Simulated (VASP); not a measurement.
Calculation: r2SCAN meta-GGA, VASP's PBE PAW potentials (set 64) (plane waves; VASP 6.6.1).

A VASP calculation is set up with these files.

File KPOINTS:
```
Automatic mesh
0
Gamma
8 8 4
0 0 0
```

### POSCAR
```
AlN
1
    1.5528466574    -2.6896093012     0.0000000000
    1.5528466574     2.6896093012     0.0000000000
    0.0000000000     0.0000000000     4.9738822646
Al N
2 2
Direct
  0.6666670000   0.3333330000   0.4799676470
  0.3333330000   0.6666670000   0.0000726666
  0.6666670000   0.3333330000   0.8819273334
  0.3333330000   0.6666670000   0.3819273334
```

### INCAR
```
SYSTEM=AlN
PREC=Accurate; ENCUT=600; LREAL=.FALSE.
LASPH=.TRUE.
EDIFF=1E-7; NELM=100; ALGO=Normal
LMIXTAU=.TRUE.
ISMEAR=0; SIGMA=0.05
METAGGA=R2SCAN
ISIF=2
LWAVE=.FALSE.; LCHARG=.FALSE.
```

POTCAR, in this order: Al N (PBE.64 set). Program: vasp_std.

Output of the run:

**OSZICAR**
```
       N       E                     dE             d eps       ncg     rms          rms(c)
DAV:   1     0.503205185410E+02    0.50321E+02   -0.84089E+03   840   0.137E+03
DAV:   2    -0.423846090702E+02   -0.92705E+02   -0.84299E+02  1224   0.259E+02
DAV:   3    -0.469949210667E+02   -0.46103E+01   -0.45894E+01  1104   0.628E+01
DAV:   4    -0.470362947409E+02   -0.41374E-01   -0.41362E-01   984   0.679E+00
DAV:   5    -0.470368925438E+02   -0.59780E-03   -0.59778E-03  1088   0.818E-01    0.126E+01
DAV:   6    -0.389275716237E+02    0.81093E+01   -0.14546E+01  1024   0.303E+01    0.568E+00
DAV:   7    -0.378270657736E+02    0.11005E+01   -0.68463E-01   880   0.886E+00    0.310E+00
DAV:   8    -0.400024541283E+02   -0.21754E+01   -0.15131E+00  1048   0.117E+01    0.227E+00
DAV:   9    -0.381442790126E+02    0.18582E+01   -0.95619E-01   840   0.106E+01    0.452E-01
DAV:  10    -0.381374998334E+02    0.67792E-02   -0.78066E-02   904   0.342E+00    0.464E-01
DAV:  11    -0.381848042287E+02   -0.47304E-01   -0.59342E-03   964   0.978E-01    0.378E-01
DAV:  12    -0.383387258474E+02   -0.15392E+00   -0.37599E-02   840   0.240E+00    0.188E-01
DAV:  13    -0.383558056682E+02   -0.17080E-01   -0.86515E-03  1000   0.114E+00    0.122E-01
DAV:  14    -0.383563322709E+02   -0.52660E-03   -0.37009E-04   952   0.237E-01    0.841E-02
DAV:  15    -0.383572547473E+02   -0.92248E-03   -0.51082E-04   852   0.334E-01    0.439E-02
DAV:  16    -0.383570798227E+02    0.17492E-03   -0.27944E-04   856   0.249E-01    0.208E-02
DAV:  17    -0.383573418233E+02   -0.26200E-03   -0.91444E-05   844   0.155E-01    0.820E-03
DAV:  18    -0.383573473462E+02   -0.55230E-05   -0.23801E-06  1112   0.215E-02    0.884E-03
DAV:  19    -0.383573506742E+02   -0.33280E-05   -0.72152E-07   864   0.124E-02    0.206E-03
DAV:  20    -0.383573528479E+02   -0.21736E-05   -0.91775E-07   924   0.134E-02    0.205E-03
DAV:  21    -0.383573525870E+02    0.26083E-06   -0.65896E-08   568   0.423E-03    0.183E-03
DAV:  22    -0.383573533559E+02   -0.76890E-06   -0.17843E-08   444   0.206E-03    0.814E-04
DAV:  23    -0.383573533282E+02    0.27761E-07   -0.33631E-08   424   0.238E-03
   1 F= -.38357353E+02 E0= -.38357353E+02  d E =-.158068E-15
```

### OUTCAR
```
------------------------ aborting loop because EDIFF is reached ----------------------------------------
  FORCE on cell =-STRESS in cart. coord.  units (eV):
  Direction    XX          YY          ZZ          XY          YZ          ZX
  --------------------------------------------------------------------------------------
  Total        0.6335848      0.6335848     -0.9241557      0.0000000      0.0000000      0.0000000
  in kB       24.4327340     24.4327339    -35.6379275      0.0000000      0.0000000      0.0000000
  external PRESSURE =       4.4091801 kB  Pullay stress =       0.0000000 kB
  volume of cell :       41.55
      direct lattice vectors                 reciprocal lattice vectors
     1.552846657 -2.689609301  0.000000000     0.321989295 -0.185900606  0.000000000
     1.552846657  2.689609301  0.000000000     0.321989295  0.185900606  0.000000000
     0.000000000  0.000000000  4.973882265     0.000000000  0.000000000  0.201050195
 POSITION                                       TOTAL-FORCE (eV/Angst)
 -----------------------------------------------------------------------------------
      1.55285     -0.89654      2.38730         0.000000      0.000000      1.826689
      1.55285      0.89654      0.00036        -0.000000      0.000000     -0.865282
      1.55285     -0.89654      4.38660        -0.000000     -0.000000     -0.339287
      1.55285      0.89654      1.89966        -0.000000     -0.000000     -0.622121
 -----------------------------------------------------------------------------------
    total drift:                               -0.000000     -0.000030     -0.019955
  FREE ENERGIE OF THE ION-ELECTRON SYSTEM (eV)
  ---------------------------------------------------
  free  energy   TOTEN  =       -38.3573533282 eV

  energy  without entropy=      -38.3573533282  energy(sigma->0) =      -38.35735333
```
(Selected blocks of OUTCAR.)

### OUTCAR
```
 val. band max:        6.1071907774   @ k =   0.0000   0.0000   0.0000

 cond. band min:      10.8205716535   @ k =   0.0000   0.0000   0.0000


 Fermi energy:         6.3682953204

 k-point     1 :       0.0000    0.0000    0.0000
  band No.  band energies     occupation
      1     -10.1254      2.00000
      2      -7.8914      2.00000
      3      -0.0985      2.00000
      4       4.7885      2.00000
      5       4.7885      2.00000
      6       5.7993      2.00000
      7       5.7993      2.00000
      8       6.1072      2.00000
      9      10.8206      0.00000
     10      13.5527      0.00000
     11      17.6757      0.00000
     12      17.9141      0.00000

 k-point     2 :       0.1250    0.0000    0.0000
  band No.  band energies     occupation
      1      -9.9281      2.00000
      2      -7.7790      2.00000
      3       0.1427      2.00000
      4       3.9541      2.00000
      5       4.5777      2.00000
      6       4.9835      2.00000
      7       5.7321      2.00000
      8       6.0081      2.00000
      9      11.6326      0.00000
     10      14.2935      0.00000
     11      16.6523      0.00000
     12      16.9032      0.00000

 k-point     3 :       0.2500    0.0000    0.0000
  band No.  band energies     occupation
      1      -9.3833      2.00000
      2      -7.5120      2.00000
      3       0.8349      2.00000
      4       2.2775      2.00000
      5       3.5020      2.00000
      6       4.1444      2.00000
      7       5.5392      2.00000
      8       5.6435      2.00000
      9      12.8164      0.00000
     10      14.3250      0.00000
     11      14.9796      0.00000
     12      16.9229      0.00000

 k-point     4 :       0.3750    0.0000    0.0000
  band No.  band energies     occupation
      1      -8.6693      2.00000
      2      -7.3005      2.00000
      3       0.8466      2.00000
      4       1.8389      2.00000
      5       2.2600      2.00000
      6       3.7780      2.00000
...
```

The compound is AlN in the wurtzite structure. This cell was strained or had an atom moved on purpose.
